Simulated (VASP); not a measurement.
VASP runs on HgS (space group F-43m) share one base input (PBE GGA, plane waves, VASP's PBE PAW potentials (set 64)) and change the settings named in each case.

KPOINTS:
```
Automatic mesh
0
Gamma
8 8 8
0 0 0
```

**INCAR**
```
SYSTEM = HgS
PREC = Accurate; ENCUT = 300; LREAL = .FALSE.
LASPH = .TRUE.
EDIFF = 1E-6; NELM = 100; ALGO = Normal
LMAXMIX = 6
ISMEAR = -1; SIGMA = 0.1
GGA = PE
ISIF = 2
LWAVE = .FALSE.; LCHARG = .FALSE.
```

### POSCAR
```
HgS
1
    0.0000000000     2.9658040000     2.9658040000
    2.9658040000     0.0000000000     2.9658040000
    2.9658040000     2.9658040000     0.0000000000
Hg S
1 1
Direct
  0.0000000000   0.0000000000   0.0000000000
  0.2500000000   0.2500000000   0.2500000000
```

POTCAR, in this order: Hg S (PBE.64 set). Program: vasp_std.

```csv
change,E(σ→0) (eV/atom),pressure (GPa),−TS (eV)
base run,-2.2690,1.51,-0.0019
GGA = PS,-2.6353,-1.72,-0.0019
"GGA_COMPAT = .FALSE., LNONCOLLINEAR = .TRUE., LSORBIT = .TRUE., MAGMOM = 0.0 0.0 0.0 0.0 0.0 0.0, program vasp_ncl",-2.4071,0.99,-0.0019
KPOINTS 7×7×7 Γ-centred mesh,-2.2685,1.54,-0.0025
```
 Energies of different potentials or functionals have different zeros. Unless said otherwise, spin-orbit coupling is left out, though it shifts the bands of the heavy elements here.

Left out are runs that ran out of time, are held back, or changed the cell or the kind of run, fixed moments of cells without a moment, rows past the twelfth, gaps on odd meshes, pressures of charged cells and columns that move by less than the noise.

The structure comes from a computed database's HgS entry; how it stands against other phases isn't given here. The cell was not relaxed at this level, its lattice was scaled by up to 2.5 %.
